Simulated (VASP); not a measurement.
Given:

```yaml
crystal:
  lattice:
    - [5.74525, 0.00000, 0.00000]
    - [-2.87262, 4.97553, 0.00000]
    - [0.00000, 0.00000, 4.62797]
  atoms:
    - { symbol: Ti, position: [0.82985, 0.65969, 0.25000] }
    - { symbol: Ti, position: [0.17015, 0.34031, 0.75000] }
    - { symbol: Ti, position: [0.17015, 0.82985, 0.75000] }
    - { symbol: Ti, position: [0.82985, 0.17015, 0.25000] }
    - { symbol: Ti, position: [0.34031, 0.17015, 0.25000] }
    - { symbol: Ti, position: [0.65969, 0.82985, 0.75000] }
    - { symbol: Al, position: [0.33333, 0.66667, 0.25000] }
    - { symbol: Al, position: [0.66667, 0.33333, 0.75000] }
```

The numbers are results of r2SCAN meta-GGA, VASP's PBE PAW potentials (set 64) (plane waves; VASP), not measurements. Settings: 400 eV cut-off, 7×7×8 Γ-centred mesh, tetrahedra with Blöchl corrections, potentials Ti_sv Al.

Task: Tabulate the total density of states (states/eV per cell) against energy (eV; zero at the valence-band maximum or, without a gap, the Fermi level).

Result: 
(E (eV), DOS (states/eV)): (-10.00, 0.00); (-9.80, 0.00); (-9.61, 0.00); (-9.52, 0.00); (-9.32, 0.00); (-9.13, 0.00); (-8.94, 0.00); (-8.84, 0.00); (-8.65, 0.00); (-8.45, 0.00); (-8.26, 0.00); (-8.16, 0.00); (-7.97, 0.17); (-7.78, 0.40); (-7.59, 0.58); (-7.49, 0.64); (-7.30, 0.78); (-7.10, 0.97); (-6.91, 1.31); (-6.82, 1.37); (-6.62, 1.46); (-6.43, 1.10); (-6.24, 1.04); (-6.14, 1.45); (-5.95, 2.19); (-5.75, 2.75); (-5.56, 4.08); (-5.37, 1.60); (-5.27, 1.08); (-5.08, 0.00); (-4.89, 0.00); (-4.69, 0.09); (-4.60, 0.21); (-4.40, 0.41); (-4.21, 0.78); (-4.02, 3.01); (-3.92, 3.77); (-3.73, 2.49); (-3.54, 2.47); (-3.34, 3.87); (-3.25, 4.39); (-3.05, 3.02); (-2.86, 2.71); (-2.67, 2.56); (-2.57, 2.86); (-2.38, 4.53); (-2.19, 5.38); (-1.99, 5.98); (-1.90, 7.64); (-1.70, 10.0); (-1.51, 8.72); (-1.32, 8.05); (-1.22, 8.23); (-1.03, 4.64); (-0.83, 6.91); (-0.64, 9.39); (-0.45, 12.6); (-0.35, 12.8); (-0.16, 11.0); (0.03, 3.54); (0.23, 3.14); (0.32, 5.50); (0.52, 8.01); (0.71, 13.3); (0.90, 14.9); (1.00, 14.7)The table stops at 1.00 eV because the run held only 46 bands for 78 electrons: higher empty states are missing, and the last values above the Fermi level may already be too low.
Within 2 eV below the Fermi level the largest weight inside VASP's projection spheres is Ti d.

The structure comes from a computed database's Ti3Al entry (P6_3/mmc); how it stands against other phases isn't given here. It was relaxed first.
